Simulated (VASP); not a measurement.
# SO₂F₂: convergence, excited state by fixed occupations

SO₂F₂, molecule in box, 5 atoms in the cell. BLYP, excited states by fixed occupations; PAW potentials O, S, F (PBE set). VASP 6.6.1.

Wanted: vertical excitation within 0.03 eV; triplet within 0.03 eV.

Electron moved: highest filled to lowest empty level.

POSCAR of the starting run:
```
SO2F2
1.0
   10.2700000000      0.0000000000      0.0000000000
    0.0000000000     10.5400000000      0.0000000000
    0.0000000000      0.0000000000     10.8590000000
O S F
2 1 2
Direct
    0.4627525500      0.4612049300      0.6040187500
    0.6105350300      0.3937381400      0.4345387700
    0.5074533800      0.4663472500      0.4819276000
    0.3894649700      0.4501518100      0.3959812500
    0.5325446600      0.6062618600      0.4490243200
```

The series start from Algorithm at fixed occupations: Damped, LDIAG false; Cutoff (eV): 430; SCF threshold (eV): 1e-5; Vacuum (Å): 8. Each series keeps the choices made before it, and each single choice may use up half of a tolerance. Times cover all steps of a run.

## Algorithm at fixed occupations

| Algorithm at fixed occupations | Vertical excitation (eV) | Triplet (eV) | Time (s) |
|---|---|---|---|
| Damped, LDIAG false | 7.317 | 7.198 | 311 |
| All, LDIAG false | 7.317 | 7.198 | 365 |
| VeryFast, LDIAG false | 7.317 | 7.198 | 416 |
| Normal | 7.317 | 7.198 | 462 |

## Cutoff (eV)

| Cutoff (eV) | Vertical excitation (eV) | Triplet (eV) | Time (s) |
|---|---|---|---|
| 300 | 7.443 | 7.327 | 226 |
| 360 | 7.352 | 7.233 | 261 |
| 430 | 7.317 | 7.198 | 311 |
| 520 | 7.311 | 7.192 | 383 |
| 650 (reference) | 7.312 | 7.192 | 547 |

## SCF threshold (eV)

| SCF threshold (eV) | Vertical excitation (eV) | Triplet (eV) | Time (s) |
|---|---|---|---|
| 0.0001 | 7.317 | 7.198 | 273 |
| 1e-5 | 7.317 | 7.198 | 311 |
| 1e-6 (reference) | 7.317 | 7.198 | 513 |

## Vacuum (Å)

| Vacuum (Å) | Vertical excitation (eV) | Triplet (eV) | Time (s) |
|---|---|---|---|
| 6 | 7.244 | 7.130 | 150 |
| 8 | 7.317 | 7.198 | 273 |
| 10 | 7.335 | 7.214 | 396 |
| 12 (reference) | 7.338 | 7.216 | 552 |

## Question

The rows run from the loosest to the tightest (no order: algorithm at fixed occupations). For each series: choose the loosest value from which every tighter one stays within half of the tolerance; where there is no order, keep the first row unless others stay within half of the tolerance and take at least 30 % less time, and then take the fastest.

## Answer

- Algorithm at fixed occupations: Damped, LDIAG false
- Cutoff (eV): 430
- SCF threshold (eV): 0.0001
- Vacuum (Å): 10

## All choices together

| Input | Vertical excitation (eV) | Triplet (eV) | Time (s) |
|---|---|---|---|
| fixed occupations from random orbitals, ALGO = Normal, at the starting cutoff and vacuum (naive) | 7.317 | 7.198 | 382 |
| chosen settings | 7.335 | 7.214 | 396 |
| reference settings throughout | 7.332 | 7.211 | 1869 |

The tolerance is met.

## The input

INCAR.step1:
```
PREC = Accurate
ENCUT = 430
EDIFF = 1E-4
NELM = 200
ALGO = Normal
ISMEAR = 0
SIGMA = 0.01
LREAL = False
LASPH = True
LMAXMIX = 4
LORBIT = 11
LWAVE = True
LCHARG = False
GGA = B5
ALDAX = 1.0
AGGAX = 1.0
AGGAC = 1.0
ALDAC = 0.0
ISYM = 0
ISPIN = 2
MAGMOM = 5*0
NBANDS = 24
NUPDOWN = 0
```

INCAR.step2:
```
PREC = Accurate
ENCUT = 430
EDIFF = 1E-4
NELM = 300
ALGO = Damped
ISMEAR = -2
SIGMA = 0.01
LREAL = False
LASPH = True
LMAXMIX = 4
LORBIT = 11
LWAVE = False
LCHARG = False
GGA = B5
ALDAX = 1.0
AGGAX = 1.0
AGGAC = 1.0
ALDAC = 0.0
ISYM = 0
ISPIN = 2
MAGMOM = 5*0
NBANDS = 24
ISTART = 1
TIME = 0.4
LDIAG = False
FERWE = 16*1 8*0
FERDO = 15*1 1*0 1*1 7*0
```

INCAR.step3, as INCAR.step2 but for:
```
- FERWE = 16*1 8*0
- FERDO = 15*1 1*0 1*1 7*0
+ FERWE = 17*1 7*0
+ FERDO = 15*1 9*0
```

KPOINTS:
```
k-points
0
Gamma
  1 1 1
```

POSCAR:
```
SO2F2
1.0
   12.2700000000      0.0000000000      0.0000000000
    0.0000000000     12.5400000000      0.0000000000
    0.0000000000      0.0000000000     12.8590000000
O S F
2 1 2
Direct
    0.4688236000      0.4673923400      0.5878405200
    0.5925186400      0.4106858100      0.4447200800
    0.5062385400      0.4717145200      0.4847384400
    0.4074813600      0.4581020800      0.4121594800
    0.5272401300      0.5893141900      0.4569526700
```

Commands (each step's output is kept before the next begins):
```
cat potpaw_PBE.64/O/POTCAR potpaw_PBE.64/S/POTCAR potpaw_PBE.64/F/POTCAR > POTCAR
cp INCAR.step1 INCAR
mpirun -np 4 vasp_gam > vasp.out
cp WAVECAR WAVECAR.0
cp INCAR.step2 INCAR
mpirun -np 4 vasp_gam > vasp.out
cp WAVECAR.0 WAVECAR
cp INCAR.step3 INCAR
mpirun -np 4 vasp_gam > vasp.out
```

The naive input happens to agree within the tolerance here, in 382 s.

Limits: The excited determinant mixes singlet and triplet.

The chosen input took VASP 6.6.1 396 s on 4 cores (Intel Xeon Platinum 8259CL @ 2.50GHz (Skylake/Cascade Lake)), a shared host.
